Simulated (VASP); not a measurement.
```
Cu2LiP2
1.0
   -1.92541     1.92541     4.73259
    1.92541    -1.92541     4.73259
    1.92541     1.92541    -4.73259
Li Cu P
1 2 2
Direct
  0.00000   0.00000   0.00000
  0.75000   0.25000   0.50000
  0.25000   0.75000   0.50000
  0.61266   0.61266   0.00000
  0.38734   0.38734   0.00000
```

All values below come from PBE GGA, VASP's PBE PAW potentials (set 64) (plane waves; VASP). Numerical set-up: 520 eV cut-off, 10×10×10 Γ-centred mesh, first-order Methfessel-Paxton smearing of 0.10 eV, potentials Li_sv Cu P.

Q: Give the stress tensor in GPa (positive for a compressed cell).

A: 
```
3.09  0.00  0.00
0.00  3.09  0.00
0.00  0.00  3.13
```
The pressure is its mean diagonal, 3.11 GPa.

The structure comes from a computed database's Cu2LiP2 entry (I4/mmm); how it stands against other phases isn't given here. The cell was not relaxed at this level. The electron count is odd and the run is not spin-polarised, which forces a metal.
